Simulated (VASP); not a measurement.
All values below come from PBE GGA, VASP's PBE PAW potentials (set 64) (plane waves; VASP 6.6.1).

Input for VASP

**KPOINTS**
```
Automatic mesh
0
Gamma
15 15 5
0.5 0.5 0.5
```

### INCAR
```
! general
SYSTEM=BN
PREC  =Accurate
ENCUT =400
LREAL =.False.
LASPH =.True.

! electronic loop
EDIFF =1E-6
NELM  =100
ALGO  =Normal

! smearing
ISMEAR=0
SIGMA =0.01

! functional
GGA   =PE

! ions
ISIF  =2

! output
LWAVE =.False.
LCHARG=.False.
```

### POSCAR
```
BN
1
    2.5063930000     0.0000000000     0.0000000000
   -1.2531970000     2.1706000000     0.0000000000
    0.0000000000     0.0000000000     7.3833220000
B N
2 2
Direct
  0.6666670000   0.3333330000   0.7500000000
  0.3333330000   0.6666670000   0.2500000000
  0.0000000000   0.0000000000   0.7500000000
  0.0000000000   0.0000000000   0.2500000000
```

POTCAR, in this order: B N (PBE.64 set). Program: vasp_std.

Output

OSZICAR:
```
       N       E                     dE             d eps       ncg     rms          rms(c)
DAV:   1     0.503881562850E+02    0.50388E+02   -0.71997E+03  4648   0.989E+02
DAV:   2    -0.350383193802E+02   -0.85426E+02   -0.78367E+02  6584   0.228E+02
DAV:   3    -0.387725225396E+02   -0.37342E+01   -0.37116E+01  5960   0.508E+01
DAV:   4    -0.388110721363E+02   -0.38550E-01   -0.38531E-01  5676   0.566E+00
DAV:   5    -0.388117009733E+02   -0.62884E-03   -0.62871E-03  5920   0.699E-01    0.112E+01
DAV:   6    -0.355675628897E+02    0.32441E+01   -0.80908E+00  5400   0.223E+01    0.521E+00
DAV:   7    -0.352571841462E+02    0.31038E+00   -0.47542E-01  5968   0.561E+00    0.323E+00
DAV:   8    -0.351663912435E+02    0.90793E-01   -0.33923E-01  5720   0.434E+00    0.441E-01
DAV:   9    -0.351633775279E+02    0.30137E-02   -0.13851E-02  5508   0.983E-01    0.186E-01
DAV:  10    -0.351647802157E+02   -0.14027E-02   -0.14975E-03  5660   0.321E-01    0.410E-02
DAV:  11    -0.351649684480E+02   -0.18823E-03   -0.23780E-04  5640   0.133E-01    0.310E-02
DAV:  12    -0.351649630800E+02    0.53680E-05   -0.49940E-05  5316   0.564E-02    0.473E-03
DAV:  13    -0.351649633719E+02   -0.29197E-06   -0.22051E-06  5084   0.132E-02
   1 F= -.35164963E+02 E0= -.35164963E+02  d E =-.108703E-19
```

### OUTCAR
```
------------------------ aborting loop because EDIFF is reached ----------------------------------------
  FORCE on cell =-STRESS in cart. coord.  units (eV):
  Direction    XX          YY          ZZ          XY          YZ          ZX
  --------------------------------------------------------------------------------------
  Total       -0.3454475     -0.3454475     -0.6585585      0.0000001      0.0000000      0.0000000
  in kB      -13.7788150    -13.7788149    -26.2678295      0.0000032      0.0000000      0.0000000
  external PRESSURE =     -17.9418198 kB  Pullay stress =       0.0000000 kB
  volume of cell :       40.17
      direct lattice vectors                 reciprocal lattice vectors
     2.506393000  0.000000000  0.000000000     0.398979729  0.230351147  0.000000000
    -1.253197000  2.170600000  0.000000000     0.000000000  0.460702110  0.000000000
     0.000000000  0.000000000  7.383322000     0.000000000  0.000000000  0.135440388
  FREE ENERGIE OF THE ION-ELECTRON SYSTEM (eV)
  ---------------------------------------------------
  free  energy   TOTEN  =       -35.1649633719 eV

  energy  without entropy=      -35.1649633719  energy(sigma->0) =      -35.16496337
```
(Selected blocks of OUTCAR.)

At this cut-off the stress carries a Pulay error, which pulls relaxed volumes low.

The structure comes from a computed database's BN entry; how it stands against other phases isn't given here. The cell was not relaxed at this level.
